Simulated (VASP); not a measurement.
```
CELL_PARAMETERS angstrom
      1.71613    -2.97242     0.00000
      1.71613     2.97242     0.00000
      0.00000     0.00000     5.94253
ATOMIC_POSITIONS crystal
  Ti 0.00000 0.00000 0.00000
  S  0.33333 0.66667 0.23537
  S  0.66667 0.33333 0.76463
```

Computed with r2SCAN meta-GGA, VASP's PBE PAW potentials (set 64) (plane waves; VASP). Numerical set-up: 520 eV cut-off, 8×8×4 Γ-centred mesh, tetrahedra with Blöchl corrections, potentials Ti_sv S.

What does the run give for the energy per atom (σ→0), band gap (over mesh and band path) with the smallest direct gap where there is one?

| Property | Result |
|---|---|
| band gap (over mesh and band path) | 0.25 eV |
| smallest direct gap (over mesh and band path) | 0.66 eV |
| energy per atom (σ→0) | -11.162 eV/atom |

The absolute energy has meaning only against runs of the same code, potentials and settings.

The compound is TiS2 in the 1T layered structure. It was relaxed first, which changed the volume by +6 %.
